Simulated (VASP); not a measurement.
OSZICAR of a VASP run on TiN:

File OSZICAR:
```
...
   1 F= -.12265153E+03 E0= -.12265014E+03  d E =-.122652E+03
       N       E                     dE             d eps       ncg     rms          rms(c)
DAV:   1    -0.121427844549E+03    0.12237E+01   -0.13205E+02  2134   0.105E+02    0.361E+00
DAV:   2    -0.123025476130E+03   -0.15976E+01   -0.17717E+01  2008   0.211E+01    0.191E+00
DAV:   3    -0.123069617539E+03   -0.44141E-01   -0.10109E+00  2708   0.639E+00    0.122E+00
DAV:   4    -0.123075683321E+03   -0.60658E-02   -0.33168E-01  2572   0.530E+00    0.108E+00
DAV:   5    -0.123060506946E+03    0.15176E-01   -0.19278E-01  2586   0.311E+00    0.446E-01
DAV:   6    -0.123066907953E+03   -0.64010E-02   -0.14675E-01  2636   0.285E+00    0.593E-01
DAV:   7    -0.123058661857E+03    0.82461E-02   -0.67397E-02  2722   0.198E+00    0.902E-02
DAV:   8    -0.123058870042E+03   -0.20818E-03   -0.34487E-03  2444   0.384E-01    0.551E-02
DAV:   9    -0.123058894763E+03   -0.24721E-04   -0.52407E-04  2762   0.169E-01    0.269E-02
DAV:  10    -0.123058928945E+03   -0.34182E-04   -0.18840E-04  2756   0.762E-02    0.148E-02
DAV:  11    -0.123058972194E+03   -0.43249E-04   -0.43660E-05  1908   0.484E-02    0.712E-03
DAV:  12    -0.123059010544E+03   -0.38350E-04   -0.90027E-06  1415   0.220E-02    0.454E-03
DAV:  13    -0.123059043264E+03   -0.32720E-04   -0.61271E-06  1356   0.129E-02    0.224E-03
DAV:  14    -0.123059083813E+03   -0.40548E-04   -0.95452E-06  1436   0.102E-02    0.314E-03
DAV:  15    -0.123059105292E+03   -0.21479E-04   -0.37169E-06  1332   0.875E-03    0.167E-03
DAV:  16    -0.123059119280E+03   -0.13988E-04   -0.41714E-06  1372   0.556E-03    0.109E-03
DAV:  17    -0.123059121776E+03   -0.24967E-05   -0.61816E-07  1228   0.399E-03
   2 F= -.12305912E+03 E0= -.12306008E+03  d E =-.407591E+00
       N       E                     dE             d eps       ncg     rms          rms(c)
DAV:   1    -0.123058064998E+03    0.10543E-02   -0.11127E-01  2116   0.331E+00    0.103E-01
DAV:   2    -0.123059793853E+03   -0.17289E-02   -0.19907E-02  2364   0.740E-01    0.138E-01
DAV:   3    -0.123059654824E+03    0.13903E-03   -0.52828E-03  2762   0.577E-01    0.735E-02
DAV:   4    -0.123059596933E+03    0.57891E-04   -0.97405E-04  2719   0.239E-01    0.436E-02
DAV:   5    -0.123059606584E+03   -0.96510E-05   -0.39990E-04  2575   0.171E-01    0.390E-02
DAV:   6    -0.123059585611E+03    0.20972E-04   -0.20007E-04  2405   0.123E-01    0.789E-03
DAV:   7    -0.123059586392E+03   -0.78087E-06   -0.12956E-05  1434   0.272E-02
   3 F= -.12305959E+03 E0= -.12306050E+03  d E =-.408055E+00
       N       E                     dE             d eps       ncg     rms          rms(c)
DAV:   1    -0.122983916651E+03    0.75669E-01   -0.70147E+00  2078   0.272E+01    0.660E-01
DAV:   2    -0.123082168768E+03   -0.98252E-01   -0.11008E+00  1996   0.536E+00    0.474E-01
DAV:   3    -0.123084817441E+03   -0.26487E-02   -0.86187E-02  2892   0.216E+00    0.376E-01
DAV:   4    -0.123083658515E+03    0.11589E-02   -0.26400E-02  2618   0.131E+00    0.248E-01
DAV:   5    -0.123083169039E+03    0.48948E-03   -0.12940E-02  2594   0.918E-01    0.216E-01
DAV:   6    -0.123082539117E+03    0.62992E-03   -0.75251E-03  2559   0.742E-01    0.674E-02
DAV:   7    -0.123082565444E+03   -0.26326E-04   -0.12256E-03  2570   0.261E-01    0.333E-02
DAV:   8    -0.123082555614E+03    0.98295E-05   -0.22208E-04  2549   0.116E-01    0.143E-02
DAV:   9    -0.123082554368E+03    0.12464E-05   -0.42085E-05  1874   0.553E-02
   4 F= -.12308255E+03 E0= -.12308368E+03  d E =-.229680E-01
       N       E                     dE             d eps       ncg     rms          rms(c)
DAV:   1    -0.123072839821E+03    0.97158E-02   -0.80285E-01  2070   0.922E+00    0.222E-01
DAV:   2    -0.123084190535E+03   -0.11351E-01   -0.12679E-01  2001   0.178E+00    0.152E-01
DAV:   3    -0.123084429207E+03   -0.23867E-03   -0.76669E-03  2796   0.606E-01    0.102E-01
DAV:   4    -0.123084415107E+03    0.14099E-04   -0.19355E-03  2628   0.366E-01    0.881E-02
DAV:   5    -0.123084378857E+03    0.36251E-04   -0.21968E-03  2572   0.369E-01    0.786E-02
DAV:   6    -0.123084280549E+03    0.98308E-04   -0.12206E-03  2583   0.287E-01    0.245E-02
DAV:   7    -0.123084283563E+03   -0.30139E-05   -0.15940E-04  2437   0.936E-02    0.116E-02
DAV:   8    -0.123084282764E+03    0.79901E-06   -0.24816E-05  1541   0.391E-02
   5 F= -.12308428E+03 E0= -.12308543E+03  d E =-.246964E-01
       N       E                     dE             d eps       ncg     rms          rms(c)
DAV:   1    -0.123084468457E+03   -0.18489E-03   -0.26087E-01  1914   0.306E+00    0.795E-02
DAV:   2    -0.123085425927E+03   -0.95747E-03   -0.10770E-02  2268   0.578E-01    0.110E-01
DAV:   3    -0.123085362318E+03    0.63610E-04   -0.23987E-03  2796   0.398E-01    0.554E-02
DAV:   4    -0.123085332396E+03    0.29921E-04   -0.63661E-04  2879   0.190E-01    0.464E-02
DAV:   5    -0.123085315968E+03    0.16428E-04   -0.38286E-04  2412   0.161E-01    0.299E-02
DAV:   6    -0.123085305170E+03    0.10799E-04   -0.15139E-04  2375   0.103E-01    0.940E-03
DAV:   7    -0.123085305254E+03   -0.84099E-07   -0.11504E-05  1320   0.287E-02
   6 F= -.12308531E+03 E0= -.12308649E+03  d E =-.102249E-02
       N       E                     dE             d eps       ncg     rms          rms(c)
DAV:   1    -0.123084202261E+03    0.11029E-02   -0.49958E-01  1904   0.424E+00    0.109E-01
DAV:   2    -0.123086063345E+03   -0.18611E-02   -0.20838E-02  2268   0.802E-01    0.152E-01
DAV:   3    -0.123085936168E+03    0.12718E-03   -0.45999E-03  2788   0.549E-01    0.763E-02
DAV:   4    -0.123085877757E+03    0.58411E-04   -0.11865E-03  2898   0.259E-01    0.637E-02
DAV:   5    -0.123085843564E+03    0.34192E-04   -0.71760E-04  2436   0.221E-01    0.407E-02
DAV:   6    -0.123085822764E+03    0.20800E-04   -0.28323E-04  2503   0.141E-01    0.128E-02
DAV:   7    -0.123085822414E+03    0.35022E-06   -0.21196E-05  1400   0.389E-02
   7 F= -.12308582E+03 E0= -.12308706E+03  d E =-.153965E-02
       N       E                     dE             d eps       ncg     rms          rms(c)
DAV:   1    -0.123084959968E+03    0.86280E-03   -0.10942E-01  2058   0.349E+00    0.846E-02
DAV:   2    -0.123086398447E+03   -0.14385E-02   -0.16157E-02  1866   0.661E-01    0.639E-02
DAV:   3    -0.123086496940E+03   -0.98493E-04   -0.21288E-03  2924   0.372E-01    0.639E-02
DAV:   4    -0.123086422275E+03    0.74665E-04   -0.91403E-04  2685   0.237E-01    0.295E-02
DAV:   5    -0.123086417391E+03    0.48847E-05   -0.14708E-04  2227   0.104E-01    0.127E-02
DAV:   6    -0.123086418598E+03   -0.12073E-05   -0.45438E-05  1658   0.595E-02
   8 F= -.12308642E+03 E0= -.12308769E+03  d E =-.596184E-03
       N       E                     dE             d eps       ncg     rms          rms(c)
DAV:   1    -0.123074447952E+03    0.11969E-01   -0.98240E-01  2058   0.105E+01    0.255E-01
DAV:   2    -0.123087232531E+03   -0.12785E-01   -0.14405E-01  1862   0.197E+00    0.184E-01
DAV:   3    -0.123088075230E+03   -0.84270E-03   -0.17027E-02  2916   0.104E+00    0.181E-01
DAV:   4    -0.123087507078E+03    0.56815E-03   -0.75521E-03  2696   0.685E-01    0.918E-02
DAV:   5    -0.123087451731E+03    0.55347E-04   -0.14212E-03  2424   0.321E-01    0.386E-02
DAV:   6    -0.123087466317E+03   -0.14586E-04   -0.49263E-04  2562   0.188E-01    0.315E-02
DAV:   7    -0.123087455665E+03    0.10652E-04   -0.13882E-04  2359   0.104E-01    0.108E-02
DAV:   8    -0.123087454391E+03    0.12745E-05   -0.18016E-05  1389   0.411E-02
   9 F= -.12308745E+03 E0= -.12308882E+03  d E =-.163198E-02
       N       E                     dE             d eps       ncg     rms          rms(c)
DAV:   1    -0.123086475953E+03    0.97971E-03   -0.79381E-02  2058   0.298E+00    0.720E-02
DAV:   2    -0.123087528022E+03   -0.10521E-02   -0.11785E-02  1872   0.563E-01    0.540E-02
DAV:   3    -0.123087595710E+03   -0.67687E-04   -0.14307E-03  2924   0.306E-01    0.525E-02
DAV:   4    -0.123087546584E+03    0.49126E-04   -0.61795E-04  2637   0.200E-01    0.261E-02
DAV:   5    -0.123087543219E+03    0.33646E-05   -0.11436E-04  2126   0.924E-02    0.110E-02
DAV:   6    -0.123087544676E+03   -0.14564E-05   -0.36216E-05  1551   0.539E-02
  10 F= -.12308754E+03 E0= -.12308893E+03  d E =-.172226E-02
       N       E                     dE             d eps       ncg     rms          rms(c)
DAV:   1    -0.123085974761E+03    0.15685E-02   -0.13930E-01  2134   0.387E+00    0.114E-01
DAV:   2    -0.123088484909E+03   -0.25101E-02   -0.29399E-02  2300   0.107E+00    0.188E-01
DAV:   3    -0.123088071520E+03    0.41339E-03   -0.95576E-03  2794   0.791E-01    0.610E-02
DAV:   4    -0.123088015580E+03    0.55939E-04   -0.12178E-03  2691   0.262E-01    0.366E-02
DAV:   5    -0.123088009077E+03    0.65028E-05   -0.19360E-04  2261   0.129E-01    0.131E-02
DAV:   6    -0.123088011226E+03   -0.21488E-05   -0.32124E-05  1610   0.482E-02
  11 F= -.12308801E+03 E0= -.12308939E+03  d E =-.466551E-03
       N       E                     dE             d eps       ncg     rms          rms(c)
DAV:   1    -0.123085290006E+03    0.27191E-02   -0.20134E-01  2129   0.465E+00    0.137E-01
DAV:   2    -0.123088966138E+03   -0.36761E-02   -0.43120E-02  2308   0.130E+00    0.233E-01
DAV:   3    -0.123088303981E+03    0.66216E-03   -0.14266E-02  2804   0.962E-01    0.723E-02
DAV:   4    -0.123088232771E+03    0.71210E-04   -0.17253E-03  2678   0.311E-01    0.445E-02
DAV:   5    -0.123088222910E+03    0.98604E-05   -0.28173E-04  2365   0.157E-01    0.155E-02
DAV:   6    -0.123088225489E+03   -0.25790E-05   -0.40672E-05  1750   0.513E-02
  12 F= -.12308823E+03 E0= -.12308960E+03  d E =-.680814E-03
```

Question: Which electronic solver shows in the log?

Answer: It is blocked Davidson (ALGO = Normal, or the opening steps of other solvers). The INCAR had ALGO = Normal.

Question: Can the final energy be trusted as converged?

Answer: Self-consistency was reached. It stopped with EDIFF = 1E-5, NELM = 100, NSW = 50 and EDIFFG = -0.03 after 12 ionic steps (PBEsol GGA, plane waves, VASP's PBE PAW potentials (set 64)).

The cell is a thin slab with vacuum, built from TiN (rock salt): (100) face.
